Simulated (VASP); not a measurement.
Level of theory: PBEsol GGA, VASP's PBE PAW potentials (set 64) (plane waves; VASP).

Gaps are without spin-orbit coupling.

The volume per atom is 30.93 Å^3/atom and the band gap (over mesh and band path) is 0.72 eV. The smallest direct gap (over mesh and band path) comes out as 0.72 eV.

Problem. Which relaxed crystal gives these values?
A. ZnCdTe2, R3m (160)
B. ZnCl2, P4_2/nmc (137)
C. Cr2O3, R-3c (167)
D. KI, Fm-3m (225)

Solution. A, ZnCdTe2, R3m (160)
